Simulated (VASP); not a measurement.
# NaLi2 (P-3m1) in VASP: notebook

One crystal, NaLi2, is run at these levels: PBE; tasks: single point, relaxation of cell and atoms.

Program: VASP 6.6.1. These are calculated values, not measurements. Logs are shortened: lines on timing, memory, paths and dates and some standing lists are left out, and cuts for length are marked.

## 1. The structure

Symmetry: P-3m1, No. 164, trigonal system. The conventional cell has a = 3.347 Å, b = 3.347 Å, c = 7.948 Å, α = 90.00°, β = 90.00°, γ = 120.00°. Na (site symmetry -3m) has 6 Na at 3.35 Å and 6 Li at 3.40 Å as nearest neighbours. Li (site symmetry 3m) is surrounded by 9 Li at 3.04 to 3.35 Å and 3 Na at 3.40 Å.

The cell was built by a generator and needn't be a form met in nature.

## 2. Single point, PBE

INCAR reads:

```
SYSTEM = NaLi2
PREC = Accurate ; ENCUT = 520
EDIFF = 1E-6 ; ISMEAR = 0
SIGMA = 0.1 ; LREAL = .False.
LASPH = .True. ; NELM = 100
ALGO = Normal ; ISIF = 2
LWAVE = .False. ; LCHARG = .True.
GGA = PE ; LELF = .True.
LVHAR = .True. ; NBANDS = 14
```

KPOINTS reads:

```
regular mesh
0
Gamma
  15 15 6
  0 0 0
```

POSCAR reads:

```
NaLi2
1.0
    3.3473269941      0.0000000028      0.0000000000
   -1.6736634995      2.8988702103      0.0000000000
    0.0000000000      0.0000000000      7.9481541140
Na Li
1 2
Direct
    0.0000000000      0.0000000000      0.0000000000
    0.3333333333      0.6666666667      0.3522640899
    0.6666666667      0.3333333333      0.6477359101
```

Potentials or basis: VASP PAW PBE potentials, release 64 (Na_pv, Li_sv).

Started as:

```sh
cat potpaw_PBE.64/Na_pv/POTCAR potpaw_PBE.64/Li_sv/POTCAR > POTCAR
mpirun -np 1 vasp_std > vasp.out
```

OUTCAR:

```text
SYSTEM = NaLi2
   PREC = Accurate
   ENCUT = 520
   EDIFF = 1E-6
   ISMEAR = 0
   LREAL = .False.
   LASPH = .True.
   NELM = 100
   ISIF = 2
   GGA = PE

 ion  position               nearest neighbor table
   1  0.000  0.000  0.000-
   2  0.333  0.667  0.352-
   3  0.667  0.333  0.648-

  LATTYP: Found a hexagonal cell.
 ALAT       =     3.3473269941
 C/A-ratio  =     2.3744779426

  Lattice vectors:

 A1 = (   3.3473269941,   0.0000000028,   0.0000000000)
 A2 = (  -1.6736634995,   2.8988702103,   0.0000000000)
 A3 = (   0.0000000000,   0.0000000000,   7.9481541140)

Analysis of symmetry for initial positions (statically):
=====================================================================
 Subroutine PRICEL returns:
 Original cell was already a primitive cell.

 Routine SETGRP: Setting up the symmetry group for a
 hexagonal supercell.

 Subroutine GETGRP returns: Found 12 space group operations
 (whereof 12 operations were pure point group operations)
 out of a pool of 24 trial point group operations.

The static configuration has the point symmetry D_3d.

Analysis of symmetry for dynamics (positions and initial velocities):
=====================================================================
 Subroutine PRICEL returns:
 Original cell was already a primitive cell.

 Routine SETGRP: Setting up the symmetry group for a
 hexagonal supercell.

 Subroutine GETGRP returns: Found 12 space group operations
 (whereof 12 operations were pure point group operations)
 out of a pool of 24 trial point group operations.

The dynamic configuration has the point symmetry D_3d.

 Subroutine INISYM returns: Found 12 space group operations
 (whereof 12 operations are pure point group operations),
 and found     1 'primitive' translations

----------------------------------------------------------------------------------------

                                     Primitive cell

  volume of cell :      77.1246

  direct lattice vectors                    reciprocal lattice vectors
     3.347326994  0.000000003  0.000000000     0.298745835  0.172480989  0.000000000
    -1.673663499  2.898870210  0.000000000    -0.000000000  0.344961977  0.000000000
     0.000000000  0.000000000  7.948154114     0.000000000  0.000000000  0.125815376

[... 94 lines left out ...]
   TEBEG  =    0.0;   TEEND  =   0.0 temperature during run
   PSTRESS=    0.0 pullay stress
   NELECT =      13.0000    total number of electrons
   NUPDOWN=      -1.0000    fix difference up-down
   EMIN   =  10.00;   EMAX   =-10.00  energy-range for DOS
   EFERMI =   0.00;   METHOD = LEGACY
   ISMEAR =     0;   SIGMA  =   0.10  broadening in eV -4-tet -1-fermi 0-gaus
   EFERMI_NEDOS =   21; number of points for ismear=-14 and -15
   IALGO  =     38    algorithm
   IMIX   =      4    mixing-type and parameters
     AMIX     =   0.40;   BMIX     =  1.00
     AMIX_MAG =   1.60;   BMIX_MAG =  1.00
  volume/ion in A,a.u.               =      25.71       173.49
  Fermi-wavevector in a.u.,A,eV,Ry     =   0.904326  1.708928 11.126913  0.817805
  Thomas-Fermi vector in A             =   2.027759
   LORBIT       =      0    0 simple, 1 ext, 2 COOP (PROOUT), +10 PAW based schemes
   GGA     = PE    functional components
   LHFCALC =     F    Hartree Fock is set to
   AEXX    =    0.0000 exact exchange contribution
   IVDW    =     0    specifies the selected vdW correction
   LEPSILON=     F    determine dielectric tensor
   LRPA    =     F    only Hartree local field effects (RPA)
 non-spin polarized calculation
 Gauss-broadening in eV      SIGMA  =   0.10
  energy-cutoff  :      520.00
  volume of cell :       77.12
 maximum number of plane-waves:      2118
 NGX is ok and might be reduce to    28
   NGX = 13   NGY = 13   NGZ = 29

 number of electron      12.9999997 magnetization

 Free energy of the ion-electron system (eV)
  ---------------------------------------------------
  ext. energy  EPLUGINS =         0.00000000
  ---------------------------------------------------
  free energy    TOTEN  =        -4.97947378 eV

  energy without entropy =       -4.96993245  energy(sigma->0) =       -4.97470311

 E-fermi :   0.5108     XC(G=0):  -6.8404

 val. band max:        0.4891134343   @ k =   0.3333   0.0667   0.1667
 cond. band min:       0.5108652247   @ k =   0.0000   0.0000   0.3333
 fundamental gap:      0.0217517904
 Fermi energy:         0.5107882604

 k-point     1 :       0.0000    0.0000    0.0000
  band No.  band energies     occupation
      1     -46.3659      2.00000
      2     -46.3565      2.00000
      3     -24.1467      2.00000
      4     -24.1314      2.00000
      5     -24.1314      2.00000
      6      -2.9802      2.00000
      7      -1.0596      2.00000
      8      -0.7894      2.00000
      9       4.9383      0.00000
     10       6.3591      0.00000
     11      10.7845      0.00000
     12      10.7845      0.00000
     13      11.8050      0.00000
     14      11.8050      0.00000
[... 377 lines left out ...]
      1     -46.3579      2.00000
      2     -46.3560      2.00000
      3     -24.2038      2.00000
      4     -24.1684      2.00000
      5     -24.1332      2.00000
      6       0.9833      0.00000
      7       1.4138      0.00000
      8       2.7296      0.00000
      9       3.2479      0.00000
     10       3.8067      0.00000
     11       3.9324      0.00000
     12       5.4337      0.00000
     13       6.9555      0.00000
     14       7.4752      0.00000

 [... further k-points ...]

------------------------ aborting loop because EDIFF is reached ----------------------------------------

  FORCE on cell =-STRESS in cart. coord.  units (eV):
  Direction    XX          YY          ZZ          XY          YZ          ZX
  --------------------------------------------------------------------------------------
  -------------------------------------------------------------------------------------
  Total       -0.0115407     -0.0115407     -0.0027687      0.0000000     -0.0000000     -0.0000000
  in kB       -0.2397440     -0.2397440     -0.0575159      0.0000000     -0.0000000     -0.0000000
  external PRESSURE =      -0.1790013 kB  Pullay stress =       0.0000000 kB

 VOLUME and BASIS-vectors are now :
 -----------------------------------------------------------------------------
  energy-cutoff  :      520.00
  volume of cell :       77.12
      direct lattice vectors                 reciprocal lattice vectors
     3.347326994  0.000000003  0.000000000     0.298745835  0.172480989  0.000000000
    -1.673663499  2.898870210  0.000000000    -0.000000000  0.344961977  0.000000000
     0.000000000  0.000000000  7.948154114     0.000000000  0.000000000  0.125815376

 POSITION                                       TOTAL-FORCE (eV/Angst)
 -----------------------------------------------------------------------------------
      0.00000      0.00000      0.00000         0.000000     -0.000000      0.000000
     -0.00000      1.93258      2.79985        -0.000000     -0.000000     -0.000933
      1.67366      0.96629      5.14830         0.000000      0.000000      0.000933
 -----------------------------------------------------------------------------------
    total drift:                                0.000000     -0.000000      0.000000

  FREE ENERGIE OF THE ION-ELECTRON SYSTEM (eV)
  ---------------------------------------------------
  free  energy   TOTEN  =        -4.9794737811 eV

  energy  without entropy=       -4.9699324451  energy(sigma->0) =       -4.97470311
```

OSZICAR:

```text
N       E                     dE             d eps       ncg     rms          rms(c)
DAV:   1     0.728826820894E+02    0.72883E+02   -0.62773E+03  4104   0.853E+02
DAV:   2     0.397579297210E+01   -0.68907E+02   -0.67507E+02  4280   0.242E+02
DAV:   3    -0.493588409853E+01   -0.89117E+01   -0.87889E+01  7876   0.552E+01
DAV:   4    -0.513074053698E+01   -0.19486E+00   -0.19453E+00  4798   0.990E+00
DAV:   5    -0.514071208617E+01   -0.99715E-02   -0.99697E-02  6662   0.175E+00    0.875E-01
DAV:   6    -0.499255730135E+01    0.14815E+00   -0.32906E-01  5062   0.151E+00    0.361E-01
DAV:   7    -0.498061740089E+01    0.11940E-01   -0.44432E-02  5592   0.496E-01    0.182E-01
DAV:   8    -0.497946815278E+01    0.11492E-02   -0.15981E-03  4620   0.332E-01    0.222E-02
DAV:   9    -0.497947597168E+01   -0.78189E-05   -0.25764E-04  6284   0.121E-01    0.146E-02
DAV:  10    -0.497947349108E+01    0.24806E-05   -0.19133E-05  4958   0.241E-02    0.453E-03
DAV:  11    -0.497947378113E+01   -0.29005E-06   -0.12719E-06  4010   0.149E-02
   1 F= -.49794738E+01 E0= -.49747031E+01  d E =-.954134E-02
```

Run time: 2.8 min. Hardware: 1 thread of Intel Xeon Platinum 8375C at 2.90GHz (Ice Lake), shared host; peak memory 0.28 GiB.

What came out:

```
Free energy            : -4.9795 eV
Band gap on the k mesh : none (metal or under the smearing width)
```

Levels at points of the mesh, in eV from the Fermi level:
```csv
k point,band 4,band 5,band 6,band 7,band 8,band 9,band 10,band 11
"(0.00, 0.00, 0.00)",-24.64,-24.64,-3.49,-1.57,-1.30,4.43,5.85,10.27
"(0.00, 0.00, 0.50)",-24.64,-24.64,-3.09,-2.84,0.43,2.14,9.60,9.97
```

Caveat: the cutoff is under 1.25 times the usual one of these potentials, so pressure, stress and relaxed cells hold a basis-set (Pulay) error.

## 3. Single point, PBE

INCAR reads:

```
PREC     = Accurate       # precision mode
ENCUT    = 520            # plane-wave cutoff, eV
EDIFF    = 1E-6           # SCF threshold, eV
ISMEAR   = 0              # smearing method
SIGMA    = 0.1            # smearing width, eV
LREAL    = False          # projectors in reciprocal space
LASPH    = True           # aspherical terms in the spheres
NELM     = 100            # most SCF steps
ALGO     = Normal         # electronic algorithm
ISIF     = 2              # what is computed and relaxed
LWAVE    = False          # write WAVECAR
LCHARG   = False          # write CHGCAR
GGA      = PE             # functional
NBANDS   = 14             # bands
```

KPOINTS reads:

```
Automatic mesh
0
Gamma
  15 15 6
```

POSCAR is that of step 2.

Potentials or basis: VASP PAW PBE potentials, release 64 (Na_pv, Li_sv).

Started as:

```sh
cat potpaw_PBE.64/Na_pv/POTCAR potpaw_PBE.64/Li_sv/POTCAR > POTCAR
mpirun -np 1 vasp_std > vasp.out
```

OUTCAR:

```text
PREC = Accurate
   ENCUT = 520
   EDIFF = 1E-6
   ISMEAR = 0
   LREAL = False
   LASPH = True
   NELM = 100
   ISIF = 2
   GGA = PE

 ion  position               nearest neighbor table
   1  0.000  0.000  0.000-
   2  0.333  0.667  0.352-
   3  0.667  0.333  0.648-

  LATTYP: Found a hexagonal cell.
 ALAT       =     3.3473269941
 C/A-ratio  =     2.3744779426

  Lattice vectors:

[... 599 lines left out ...]
------------------------ aborting loop because EDIFF is reached ----------------------------------------

  FORCE on cell =-STRESS in cart. coord.  units (eV):
  Direction    XX          YY          ZZ          XY          YZ          ZX
  --------------------------------------------------------------------------------------
  -------------------------------------------------------------------------------------
  Total       -0.0115407     -0.0115407     -0.0027687      0.0000000     -0.0000000     -0.0000000
  in kB       -0.2397440     -0.2397440     -0.0575159      0.0000000     -0.0000000     -0.0000000
  external PRESSURE =      -0.1790013 kB  Pullay stress =       0.0000000 kB

 VOLUME and BASIS-vectors are now :
 -----------------------------------------------------------------------------
  energy-cutoff  :      520.00
  volume of cell :       77.12
      direct lattice vectors                 reciprocal lattice vectors
     3.347326994  0.000000003  0.000000000     0.298745835  0.172480989  0.000000000
    -1.673663499  2.898870210  0.000000000    -0.000000000  0.344961977  0.000000000
     0.000000000  0.000000000  7.948154114     0.000000000  0.000000000  0.125815376

 POSITION                                       TOTAL-FORCE (eV/Angst)
 -----------------------------------------------------------------------------------
      0.00000      0.00000      0.00000         0.000000     -0.000000      0.000000
     -0.00000      1.93258      2.79985        -0.000000     -0.000000     -0.000933
      1.67366      0.96629      5.14830         0.000000      0.000000      0.000933
 -----------------------------------------------------------------------------------
    total drift:                                0.000000     -0.000000      0.000000

  FREE ENERGIE OF THE ION-ELECTRON SYSTEM (eV)
  ---------------------------------------------------
  free  energy   TOTEN  =        -4.9794737811 eV

  energy  without entropy=       -4.9699324451  energy(sigma->0) =       -4.97470311
```

Wall time 2.9 min (1 thread of Intel Xeon Platinum 8375C at 2.90GHz (Ice Lake), shared host); peak memory 0.28 GiB.

Results:

```
Free energy            : -4.9795 eV
Band gap on the k mesh : none (metal or under the smearing width)
```

Caveat: the cutoff is under 1.25 times the usual one of these potentials, so pressure, stress and relaxed cells hold a basis-set (Pulay) error.

## 4. Relaxation of cell and atoms, PBE

This run uses another cell than the first one, of 26.64 Å³/atom, 1.036 times its volume.

INCAR reads:

```
SYSTEM = NaLi2
  PREC = Accurate
  ENCUT = 600
  EDIFF = 1E-6
  ISMEAR = 0
  SIGMA = 0.1
  LREAL = .False.
  LASPH = .True.
  NELM = 100
  ALGO = Normal
  ISIF = 3
  LWAVE = .False.
  LCHARG = .False.
  GGA = PE
  IBRION = 2
  NSW = 100
  EDIFFG = -0.01
```

KPOINTS reads:

```
Automatic mesh
0
Gamma
  15 15 6
  0 0 0
```

POSCAR reads:

```
NaLi2
1.0
    3.4442912900      0.0000000000      0.0000000000
   -1.7221456500      2.9828437600      0.0000000000
    0.0000000000      0.0000000000      7.7793859600
Na Li
1 2
Direct
    0.0000000000      0.0000000000      0.0000000000
    0.3333333300      0.6666666700      0.3529901000
    0.6666666700      0.3333333300      0.6470099000
```

Started as:

```sh
cat potpaw_PBE.64/Na_pv/POTCAR potpaw_PBE.64/Li_sv/POTCAR > POTCAR
mpirun -np 1 vasp_std > vasp.out
```

Run time: 11 min. Hardware: 1 thread of Intel Xeon Platinum 8375C at 2.90GHz (Ice Lake), shared host; peak memory 0.31 GiB.

The run converged. Its results:

| Property | Result |
| --- | --- |
| Free energy | -4.9803 eV |
| Relaxed volume | 25.53 Å³/atom |
| Relaxed cell | a = 3.339 Å, b = 3.339 Å, c = 7.935 Å, α = 90.00°, β = 90.00°, γ = 120.00° |
| Space group after relaxing (to 0.05 Å) | P-3m1 (No. 164) |
| Energy gained by relaxing | 3.8 meV/atom |
| Ionic steps | 8 |
| Pressure after relaxing | 0.0 GPa |
| Largest force after relaxing | 0.007 eV/Å |
| Band gap on the k mesh | none (metal or under the smearing width) |

Forces in eV/Å, atoms in the order of the input:
```
Na   0.000  0.000  0.000
Li   0.000  0.000 -0.007
Li   0.000  0.000  0.007
```

The path:
| step | energy change (eV) | largest force (eV/Å) | pressure (GPa) | volume (Å³) |
| --- | --- | --- | --- | --- |
| 1 | 0.0000 | 0.0030 | -0.40 | 79.92 |
| 2 | -0.0034 | 0.0033 | -0.32 | 79.15 |
| 3 | -0.0087 | 0.0069 | -0.09 | 77.43 |
| 4 | -0.0079 | 0.0133 | 0.42 | 74.02 |
| 5 | -0.0104 | 0.0094 | 0.10 | 75.92 |
| 6 | -0.0104 | 0.0098 | 0.14 | 75.80 |
| 7 | -0.0110 | 0.0087 | 0.09 | 76.08 |
| 8 | -0.0115 | 0.0069 | 0.03 | 76.60 |

Final structure:
```
Na Li
1.0
     3.33869    0.00000    0.00000
    -1.66934    2.89139    0.00000
     0.00000    0.00000    7.93529
Na Li
1 2
Cartesian
  0.0000 0.0000 0.0000
  0.0000 1.9276 2.7976
  1.6693 0.9638 5.1377
```

Levels at points of the mesh, in eV from the Fermi level:
```
           k point  band 3  band 4  band 5  band 6  band 7  band 8  band 9  band 10
(0.00, 0.00, 0.00)  -24.66  -24.64  -24.64   -3.50   -1.58   -1.31    4.43     5.87
(0.00, 0.00, 0.50)  -24.66  -24.64  -24.64   -3.10   -2.85    0.42    2.15     9.64
```

Caveat: the cutoff is under 1.25 times the usual one of these potentials, so pressure, stress and relaxed cells hold a basis-set (Pulay) error.
